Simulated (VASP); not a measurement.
VASP runs on ZnCu2GeS4 (space group I-4) share one base input (PBE GGA, plane waves, VASP's PBE PAW potentials (set 64)) and change the settings named in each case.

File KPOINTS:
```
K-points
0
gamma
4 4 4
```

POSCAR:
```
ZnCu2GeS4
5.3812090
 -0.4992179267   0.4992179267   1.0000000000
  0.4992179267  -0.4992179267   1.0000000000
  0.4992179267   0.4992179267  -1.0000000000
Cu Zn Ge S
2 1 1 4
direct
  0.0000000000   0.0000000000   0.0000000000
  0.7500000000   0.2500000000   0.5000000000
  0.2500000000   0.7500000000   0.5000000000
  0.5000000000   0.5000000000   0.0000000000
  0.6290000000   0.6280000000   0.5130000000
  0.1150000000   0.1160000000   0.4870000000
  0.3720000000   0.8850000000   0.0010000000
  0.8840000000   0.3710000000   0.9990000000
```

### INCAR
```
SYSTEM = ZnCu2GeS4
PREC = Accurate; ENCUT = 300; LREAL = .FALSE.
LASPH = .TRUE.
EDIFF = 1E-6; NELM = 100; ALGO = Normal
LMAXMIX = 4
ISMEAR = 0; SIGMA = 0.1
GGA = PE
ISIF = 2
LWAVE = .FALSE.; LCHARG = .FALSE.
```

POTCAR, in this order: Cu Zn Ge_d S (PBE.64 set). Program: vasp_std.

```
change                                                                                                                                                                                      E(σ→0) (eV/atom)  pressure (GPa)  gap on the mesh (eV)  −TS (eV)
------------------------------------------------------------------------------------------------------------------------------------------------------------------------------------------  ----------------  --------------  --------------------  --------
base run                                                                                                                                                                                             -4.1285           -1.82                  0.09   -0.0021
GGA = PS                                                                                                                                                                                             -4.5253             [?]                   [?]       [?]
GGA_COMPAT = .FALSE., LNONCOLLINEAR = .TRUE., LSORBIT = .TRUE., MAGMOM = 0.0 0.0 0.0 0.0 0.0 0.0 0.0 0.0 0.0 0.0 0.0 0.0 0.0 0.0 0.0 0.0 0.0 0.0 0.0 0.0 0.0 0.0 0.0 0.0, program vasp_ncl           -4.1319             [?]                   [?]   -0.0021
KPOINTS 6×6×6 Γ-centred mesh                                                                                                                                                                         -4.1296           -1.83                  0.09   -0.0007
```

**Question.** What belongs in the gaps?

**Answer.** 
- GGA_COMPAT = .FALSE., LNONCOLLINEAR = .TRUE., LSORBIT = .TRUE., MAGMOM = 0.0 0.0 0.0 0.0 0.0 0.0 0.0 0.0 0.0 0.0 0.0 0.0 0.0 0.0 0.0 0.0 0.0 0.0 0.0 0.0 0.0 0.0 0.0 0.0, program vasp_ncl, pressure (GPa): -1.85
- GGA_COMPAT = .FALSE., LNONCOLLINEAR = .TRUE., LSORBIT = .TRUE., MAGMOM = 0.0 0.0 0.0 0.0 0.0 0.0 0.0 0.0 0.0 0.0 0.0 0.0 0.0 0.0 0.0 0.0 0.0 0.0 0.0 0.0 0.0 0.0 0.0 0.0, program vasp_ncl, gap on the mesh (eV): 0.08
- GGA = PS, pressure (GPa): -5.53
- GGA = PS, gap on the mesh (eV): 0.05
- GGA = PS, −TS (eV): -0.0025

Energies of different potentials or functionals have different zeros.  At 300 eV the pressure can carry a Pulay error.

Left out are runs that ran out of time, are held back, or changed the cell or the kind of run, fixed moments of cells without a moment, rows past the twelfth, gaps on odd meshes, pressures of charged cells and columns that move by less than the noise.

The structure was generated: ZnCu2GeS4 was put into an ordered model structure, which need not be its known phase. The cell was not relaxed at this level, its lattice was scaled by up to 2.5 %.
